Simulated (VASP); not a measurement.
Consider the following.

```yaml
crystal:
  lattice:
    - [0.00000, 2.19406, 2.19406]
    - [2.19406, 0.00000, 2.19406]
    - [2.19406, 2.19406, 0.00000]
  atoms:
    - { symbol: Nb, position: [0.00000, 0.00000, 0.00000] }
    - { symbol: N, position: [0.50000, 0.50000, 0.50000] }
```

All values below come from revPBE GGA, VASP's PBE PAW potentials (set 64) (plane waves; VASP). Settings: 520 eV cut-off, 14×14×14 Γ-centred mesh, first-order Methfessel-Paxton smearing of 0.10 eV, potentials Nb_sv N.

Problem. Give the stress tensor in GPa (positive for a compressed cell).

Solution. 
```
9.87  0.00  0.00
0.00  9.87  0.00
0.00  0.00  9.87
```
The pressure is its mean diagonal, 9.87 GPa.

The compound is NbN in the rock salt structure, the cubic δ form, which competes with hexagonal ones. This cell is one point of a volume scan, at 0.97 of the reference volume. VASP warned that the highest band is occupied, so more bands are needed.
